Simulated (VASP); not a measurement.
# Si5Br in VASP: work function with PBE

Aim: the work function of Si5Br with PBE.

Everything below comes from runs of VASP 6.6.1. Logs are shortened: lines on timing, memory, paths and dates and some standing lists are left out, and cuts for length are marked.

## (1) Starting point

The cell holds a slab with vacuum, 12 atoms: a = 3.867 Å, b = 3.867 Å, c = 31.919 Å, α = 90.00°, β = 90.00°, γ = 120.00°.

The cell was built by a generator and needn't be a form met in nature.

## (2) Work function, PBE

INCAR reads:

```
SYSTEM = Si5Br
PREC = Accurate
ENCUT = 520
EDIFF = 1E-7
ISMEAR = 0
SIGMA = 0.03
LREAL = .FALSE.
LASPH = .TRUE.
NELM = 80
ALGO = Normal
ISIF = 2
LWAVE = .FALSE.
LCHARG = .TRUE.
LDIPOL = .TRUE.
IDIPOL = 3
DIPOL = 0.5 0.5 0.500
GGA = PE
LVHAR = .TRUE.
LVACPOTAV = .TRUE.
KPAR = 4
```

KPOINTS reads:

```
regular mesh
0
G
  8 8 1
  0 0 0
```

POSCAR reads:

```
Si5Br
1.0
    3.8668983000      0.0000000000      0.0000000000
   -1.9334491000      3.3488322000      0.0000000000
    0.0000000000      0.0000000000     31.9185258000
Si Br
10 2
Direct
    0.0000000000      0.0000000000      0.2898003500
    0.6666670000      0.3333330000      0.3145299100
    0.6666670000      0.3333330000      0.3887185700
    0.3333330000      0.6666670000      0.4134481300
    0.3333330000      0.6666670000      0.4876368000
    0.0000000000      0.0000000000      0.5123663500
    0.0000000000      0.0000000000      0.5865518700
    0.6666670000      0.3333330000      0.6112814300
    0.6666670000      0.3333330000      0.6854700900
    0.3333330000      0.6666670000      0.7101996500
    0.3333330000      0.6666670000      0.7806916300
    0.0000000000      0.0000000000      0.2193083700
```

Potentials or basis: VASP PAW PBE potentials, release 64 (Si, Br).

On the command line:

```
$ cat potpaw_PBE.64/Si/POTCAR potpaw_PBE.64/Br/POTCAR > POTCAR
$ mpirun -np 4 vasp_std > vasp.out
```

OUTCAR:

```text
SYSTEM = Si5Br
   PREC = Accurate
   ENCUT = 520
   EDIFF = 1E-7
   ISMEAR = 0
   LREAL = .FALSE.
   LASPH = .TRUE.
   NELM = 80
   ISIF = 2
   GGA = PE

 ion  position               nearest neighbor table
   1  0.000  0.000  0.290-  12 2.25   2 2.37   2 2.37   2 2.37
   2  0.667  0.333  0.315-   1 2.37   1 2.37   1 2.37   3 2.37
   3  0.667  0.333  0.389-   4 2.37   4 2.37   4 2.37   2 2.37
   4  0.333  0.667  0.413-   3 2.37   3 2.37   3 2.37   5 2.37
   5  0.333  0.667  0.488-   6 2.37   6 2.37   6 2.37   4 2.37
   6  0.000  0.000  0.512-   7 2.37   5 2.37   5 2.37   5 2.37
   7  0.000  0.000  0.587-   6 2.37   8 2.37   8 2.37   8 2.37
   8  0.667  0.333  0.611-   7 2.37   7 2.37   7 2.37   9 2.37
   9  0.667  0.333  0.685-  10 2.37  10 2.37  10 2.37   8 2.37
  10  0.333  0.667  0.710-  11 2.25   9 2.37   9 2.37   9 2.37
  11  0.333  0.667  0.781-  10 2.25
  12  0.000  0.000  0.219-   1 2.25

  LATTYP: Found a hexagonal cell.
 ALAT       =     3.8668983000
 C/A-ratio  =     8.2542966801

  Lattice vectors:

 A1 = (   3.8668983000,   0.0000000000,   0.0000000000)
 A2 = (  -1.9334491000,   3.3488322000,   0.0000000000)
 A3 = (   0.0000000000,   0.0000000000,  31.9185258000)

Analysis of symmetry for initial positions (statically):
=====================================================================
 Subroutine PRICEL returns:
 Original cell was already a primitive cell.

 Routine SETGRP: Setting up the symmetry group for a
 hexagonal supercell.

 Subroutine GETGRP returns: Found 12 space group operations
 (whereof  6 operations were pure point group operations)
 out of a pool of 24 trial point group operations.

The static configuration has the point symmetry C_3v.
 The point group associated with its full space group is D_3d.

Analysis of symmetry for dynamics (positions and initial velocities):
=====================================================================
 Subroutine PRICEL returns:
 Original cell was already a primitive cell.

 Routine SETGRP: Setting up the symmetry group for a
 hexagonal supercell.

 Subroutine GETGRP returns: Found 12 space group operations
 (whereof  6 operations were pure point group operations)
 out of a pool of 24 trial point group operations.

The dynamic configuration has the point symmetry C_3v.
 The point group associated with its full space group is D_3d.

 Subroutine INISYM returns: Found 12 space group operations
 (whereof  6 operations are pure point group operations),
 and found     1 'primitive' translations

----------------------------------------------------------------------------------------

                                     Primitive cell

  volume of cell :     413.3319

  direct lattice vectors                    reciprocal lattice vectors
     3.866898300  0.000000000  0.000000000     0.258605198  0.149305775  0.000000000
    -1.933449100  3.348832200  0.000000000     0.000000000  0.298611558  0.000000000
     0.000000000  0.000000000 31.918525800     0.000000000  0.000000000  0.031329768

  length of vectors
     3.866898300  3.866898308 31.918525800     0.298611558  0.298611558  0.031329768

  position of ions in fractional coordinates (direct lattice)
     0.000000000  0.000000000  0.289800350
     0.666667000  0.333333000  0.314529910
     0.666667000  0.333333000  0.388718570
     0.333333000  0.666667000  0.413448130
     0.333333000  0.666667000  0.487636800
     0.000000000  0.000000000  0.512366350
     0.000000000  0.000000000  0.586551870
     0.666667000  0.333333000  0.611281430
     0.666667000  0.333333000  0.685470090
     0.333333000  0.666667000  0.710199650
     0.333333000  0.666667000  0.780691630
     0.000000000  0.000000000  0.219308370

  ion indices of the primitive-cell ions
   primitive index   ion index
                 1           1
                 2           2
                 3           3
                 4           4
                 5           5
                 6           6
                 7           7
                 8           8
                 9           9
                10          10
                11          11
                12          12

----------------------------------------------------------------------------------------

 KPOINTS: regular mesh

Automatic generation of k-mesh.
 Grid dimensions read from file:
 generate k-points for:    8    8    1

 Generating k-lattice:

  Cartesian coordinates                     Fractional coordinates (reciprocal lattice)
     0.032325650  0.018663222  0.000000000     0.125000000  0.000000000  0.000000000
     0.000000000  0.037326445  0.000000000     0.000000000  0.125000000  0.000000000
     0.000000000  0.000000000  0.031329768     0.000000000  0.000000000  1.000000000

  Length of vectors
     0.037326445  0.037326445  0.031329768

  Shift w.r.t. Gamma in fractional coordinates (k-lattice)
     0.000000000  0.000000000  0.000000000

 Subroutine IBZKPT returns following result:
 ===========================================

 Found     10 irreducible k-points:

 Following reciprocal coordinates:
            Coordinates               Weight
  0.000000  0.000000  0.000000      1.000000
  0.125000 -0.000000  0.000000      6.000000
  0.250000 -0.000000  0.000000      6.000000
  0.375000  0.000000  0.000000      6.000000
  0.500000 -0.000000  0.000000      3.000000
  0.125000  0.125000  0.000000      6.000000
  0.250000  0.125000  0.000000     12.000000
  0.375000  0.125000  0.000000     12.000000
  0.250000  0.250000  0.000000      6.000000
  0.375000  0.250000  0.000000      6.000000
   k-points           NKPTS =     10   k-points in BZ     NKDIM =     10   number of bands    NBANDS=     34
   number of dos      NEDOS =    301   number of ions     NIONS =     12
   total plane-waves  NPLWV = 216000
   dimension x,y,z NGX =    30 NGY =   30 NGZ =  240
   dimension x,y,z NGXF=    60 NGYF=   60 NGZF=  480
   ions per type =              10   2
   NGX,Y,Z   is equivalent  to a cutoff of  12.90, 12.90, 12.50 a.u.
   NGXF,Y,Z  is equivalent  to a cutoff of  25.80, 25.80, 25.00 a.u.
 SYSTEM =  Si5Br
   PREC   = accura    normal or accurate (medium, high low for compatibility)
   ISTART =      0    job   : 0-new  1-cont  2-samecut
   ICHARG =      2    charge: 1-file 2-atom 10-const
   ISPIN  =      1    spin polarized calculation?
   LNONCOLLINEAR =      F non collinear calculations
   LSORBIT =      F    spin-orbit coupling
   LASPH  =      T    aspherical Exc in radial PAW
   ENCUT  =  520.0 eV  38.22 Ry    6.18 a.u.   7.19  7.19 59.35*2*pi/ulx,y,z
   NELM   =     80;   NELMIN=  2; NELMDL= -5     # of ELM steps
   EDIFF  = 0.1E-06   stopping-criterion for ELM
   LREAL  =      F    real-space projection
   EDIFFG = 0.1E-05   stopping-criterion for IOM
   NSW    =      0    number of steps for IOM
   IBRION =     -1    ionic relax: 0-MD 1-quasi-New 2-CG
   NFREE  =      0    steps in history (QN), initial steepest desc. (CG)
   ISIF   =      2    stress and relaxation
   ISYM   =      2    0-nonsym 1-usesym 2-fastsym
   POTIM  = 0.5000    time-step for ionic-motion
   TEBEG  =    0.0;   TEEND  =   0.0 temperature during run
   PSTRESS=    0.0 pullay stress
   NELECT =      54.0000    total number of electrons
   NUPDOWN=      -1.0000    fix difference up-down
   EMIN   =  10.00;   EMAX   =-10.00  energy-range for DOS
   EFERMI =   0.00;   METHOD = LEGACY
   ISMEAR =     0;   SIGMA  =   0.03  broadening in eV -4-tet -1-fermi 0-gaus
   EFERMI_NEDOS =   21; number of points for ismear=-14 and -15
   IALGO  =     38    algorithm
   IMIX   =      4    mixing-type and parameters
     AMIX     =   0.40;   BMIX     =  1.00
     AMIX_MAG =   1.60;   BMIX_MAG =  1.00
  volume/ion in A,a.u.               =      34.44       232.44
  Fermi-wavevector in a.u.,A,eV,Ry     =   0.830691  1.569779  9.388678  0.690048
  Thomas-Fermi vector in A             =   1.943452
   LORBIT       =      0    0 simple, 1 ext, 2 COOP (PROOUT), +10 PAW based schemes
   GGA     = PE    functional components
   LHFCALC =     F    Hartree Fock is set to
   AEXX    =    0.0000 exact exchange contribution
   IVDW    =     0    specifies the selected vdW correction
   LEPSILON=     F    determine dielectric tensor
   LRPA    =     F    only Hartree local field effects (RPA)
 non-spin polarized calculation
 Gauss-broadening in eV      SIGMA  =   0.03
  energy-cutoff  :      520.00
  volume of cell :      413.33
 maximum number of plane-waves:     11179
 NGX is ok and might be reduce to    30
   NGX = 15   NGY = 15   NGZ =119

 number of electron      54.0000000 magnetization

 dipolmoment           0.000000      0.000000     -0.000424 electrons x Angstroem

 Free energy of the ion-electron system (eV)
  ---------------------------------------------------
  ext. energy  EPLUGINS =         0.00000000
  ---------------------------------------------------
  free energy    TOTEN  =       -59.24244062 eV

  energy without entropy =      -59.24244062  energy(sigma->0) =      -59.24244062

 E-fermi :   1.1620     XC(G=0):  -6.1522

 val. band max:        1.0205972402   @ k =   0.0000   0.0000   0.0000
 cond. band min:       1.8022781287   @ k =   0.5000  -0.0000   0.0000
 fundamental gap:      0.7816808885
 Fermi energy:         1.1619974355

 k-point     1 :       0.0000    0.0000    0.0000
  band No.  band energies     occupation
      1     -14.1184      2.00000
      2     -14.1125      2.00000
      3     -10.7358      2.00000
      4     -10.3851      2.00000
      5      -9.8511      2.00000
      6      -9.2467      2.00000
[... 26 lines left out ...]
     33       3.7380      0.00000
     34       3.7380      0.00000
[... 302 lines left out ...]
      4      -7.8766      2.00000
      5      -7.6596      2.00000
      6      -7.3895      2.00000
[... 26 lines left out ...]
     33       4.4628      0.00000
     34       4.9234      0.00000

------------------------ aborting loop because EDIFF is reached ----------------------------------------

  FORCE on cell =-STRESS in cart. coord.  units (eV):
  Direction    XX          YY          ZZ          XY          YZ          ZX
  --------------------------------------------------------------------------------------
  -------------------------------------------------------------------------------------
  Total        1.2809655      1.2809655     -0.9081189      0.0000000      0.0000000     -0.0000000
  in kB        4.9653405      4.9653406     -3.5200946      0.0000001      0.0000000     -0.0000000
  external PRESSURE =       2.1368622 kB  Pullay stress =       0.0000000 kB

 VOLUME and BASIS-vectors are now :
 -----------------------------------------------------------------------------
  energy-cutoff  :      520.00
  volume of cell :      413.33
      direct lattice vectors                 reciprocal lattice vectors
     3.866898300  0.000000000  0.000000000     0.258605198  0.149305775  0.000000000
    -1.933449100  3.348832200  0.000000000     0.000000000  0.298611558  0.000000000
     0.000000000  0.000000000 31.918525800     0.000000000  0.000000000  0.031329768

 POSITION                                       TOTAL-FORCE (eV/Angst)
 -----------------------------------------------------------------------------------
      0.00000      0.00000      9.25000        -0.000000      0.000000      0.033879
      1.93345      1.11628     10.03933        -0.000000      0.000000     -0.167972
      1.93345      1.11628     12.40732        -0.000000      0.000000      0.006124
     -0.00000      2.23256     13.19665         0.000000     -0.000000      0.006621
     -0.00000      2.23256     15.56465        -0.000000      0.000000      0.001104
      0.00000      0.00000     16.35398         0.000000     -0.000000     -0.001104
      0.00000      0.00000     18.72187        -0.000000      0.000000     -0.006621
      1.93345      1.11628     19.51120        -0.000000     -0.000000     -0.006124
      1.93345      1.11628     21.87919         0.000000     -0.000000      0.167972
     -0.00000      2.23256     22.66853         0.000000      0.000000     -0.033879
     -0.00000      2.23256     24.91853        -0.000000     -0.000000     -0.130510
      0.00000      0.00000      7.00000        -0.000000      0.000000      0.130510
 -----------------------------------------------------------------------------------
    total drift:                                0.001274     -0.000736     -0.020532

  FREE ENERGIE OF THE ION-ELECTRON SYSTEM (eV)
  ---------------------------------------------------
  free  energy   TOTEN  =       -59.2424406245 eV

  energy  without entropy=      -59.2424406245  energy(sigma->0) =      -59.24244062

 vacuum level on the upper side and lower side of the slab         6.371         6.376
```

It took 58 s on 4 MPI ranks of Intel Xeon 6975P-C (Granite Rapids), shared host; peak memory 0.52 GiB.

What came out:

```yaml
Free_energy: -59.2424 eV
Largest_force: 0.168 eV/Å
Band_gap_on_the_k_mesh: 0.78 eV, indirect (least direct gap 1.46 eV)
Ionisation_potential_of_the_upper_face: 5.35 eV
```

Forces on the atoms (eV/Å):
```
Si   0.000  0.000  0.034
Si   0.000  0.000 -0.168
Si   0.000  0.000  0.006
Si   0.000  0.000  0.007
Si   0.000  0.000  0.001
Si   0.000  0.000 -0.001
Si   0.000  0.000 -0.007
Si   0.000  0.000 -0.006
Si   0.000  0.000  0.168
Si   0.000  0.000 -0.034
Br   0.000  0.000 -0.131
Br   0.000  0.000  0.131
```

Levels at points of the mesh, in eV from the valence-band top:
```
           k point  band 25  band 26  band 27  band 28  band 29  band 30
(0.00, 0.00, 0.00)    -0.13     0.00     0.00     1.46     1.62     1.80
(0.50, 0.00, 0.00)    -1.65    -1.09    -1.01     0.78     1.06     1.18
```
